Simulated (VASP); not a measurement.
Computed with PBE GGA, VASP's PBE PAW potentials (set 64) (plane waves; VASP).

Input for VASP

**POSCAR**
```
Si2Mo
1
   -1.6021300000     1.6021300000     3.9080950000
    1.6021300000    -1.6021300000     3.9080950000
    1.6021300000     1.6021300000    -3.9080950000
Si Mo
2 1
Direct
  0.6495860000   0.6644330000  -0.0011110000
  0.3526340000   0.3460830000   0.0191200000
 -0.0022210000  -0.0105160000  -0.0180100000
```

### INCAR
```
SYSTEM = Si2Mo
PREC = Accurate
ENCUT = 300
EDIFF = 1E-6
NELM = 100
ALGO = Normal
LREAL = .FALSE.
LASPH = .TRUE.
ISMEAR = 0
SIGMA = 0.05
GGA = PE
LMAXMIX = 4
LWAVE = .FALSE.
LCHARG = .FALSE.
ISIF = 2
```

KPOINTS:
```
K-points
0
gamma
 7 7 9
0 0 0
```

POTCAR, in this order: Si Mo_sv (PBE.64 set). Program: vasp_std.

The run wrote:

File OSZICAR:
```
       N       E                     dE             d eps       ncg     rms          rms(c)
DAV:   1     0.622190799395E+02    0.62219E+02   -0.86955E+03  7518   0.914E+02
DAV:   2    -0.228162286758E+02   -0.85035E+02   -0.83784E+02  8576   0.245E+02
DAV:   3    -0.240212454894E+02   -0.12050E+01   -0.11984E+01  8611   0.272E+01
DAV:   4    -0.240263585998E+02   -0.51131E-02   -0.51125E-02  7939   0.196E+00
DAV:   5    -0.240263988657E+02   -0.40266E-04   -0.40266E-04  8702   0.151E-01    0.217E+01
DAV:   6    -0.232965160535E+02    0.72988E+00   -0.68532E+00  7708   0.180E+01    0.503E+00
DAV:   7    -0.231784779853E+02    0.11804E+00   -0.98670E-01  7317   0.640E+00    0.457E+00
DAV:   8    -0.231452000215E+02    0.33278E-01   -0.11036E-01  8100   0.271E+00    0.464E-01
DAV:   9    -0.231445330054E+02    0.66702E-03   -0.22402E-03  8037   0.392E-01    0.238E-01
DAV:  10    -0.231444709949E+02    0.62011E-04   -0.62168E-04  8009   0.223E-01    0.546E-02
DAV:  11    -0.231444621668E+02    0.88281E-05   -0.14329E-04  7953   0.943E-02    0.300E-02
DAV:  12    -0.231444609722E+02    0.11946E-05   -0.17846E-05  7771   0.299E-02    0.616E-03
DAV:  13    -0.231444604306E+02    0.54160E-06   -0.70939E-07  3952   0.813E-03
   1 F= -.23144460E+02 E0= -.23144355E+02  d E =-.210275E-03
```

File OUTCAR:
```
------------------------ aborting loop because EDIFF is reached ----------------------------------------
  FORCE on cell =-STRESS in cart. coord.  units (eV):
  Direction    XX          YY          ZZ          XY          YZ          ZX
  --------------------------------------------------------------------------------------
  Total        1.0068661      1.0707521      1.7428279      0.0390677      0.1861441     -0.0615546
  in kB       40.2033001     42.7542130     69.5896232      1.5599382      7.4325736     -2.4578214
  external PRESSURE =      50.8490455 kB  Pullay stress =       0.0000000 kB
  volume of cell :       40.13
      direct lattice vectors                 reciprocal lattice vectors
    -1.602130000  1.602130000  3.908095000     0.000000000  0.312084537  0.127939572
     1.602130000 -1.602130000  3.908095000     0.312084537  0.000000000  0.127939572
     1.602130000  1.602130000 -3.908095000     0.312084537  0.312084537  0.000000000
 POSITION                                       TOTAL-FORCE (eV/Angst)
 -----------------------------------------------------------------------------------
      1.62414      1.57656      1.23156        -0.388491      0.228357      1.220778
      0.02014      0.04113      2.65593        -0.309748     -0.452957     -0.852060
      1.55999      1.58657      3.92870         0.698239      0.224600     -0.368719
 -----------------------------------------------------------------------------------
    total drift:                                0.000005      0.000085     -0.000100
  FREE ENERGIE OF THE ION-ELECTRON SYSTEM (eV)
  ---------------------------------------------------
  free  energy   TOTEN  =       -23.1444604306 eV

  energy  without entropy=      -23.1442501554  energy(sigma->0) =      -23.14435529
```
(Selected blocks of OUTCAR.)

At this cut-off the stress carries a Pulay error, which pulls relaxed volumes low.

The structure comes from a computed database's Si2Mo entry; how it stands against other phases isn't given here. The cell was not relaxed at this level, atoms are displaced from their ideal sites.
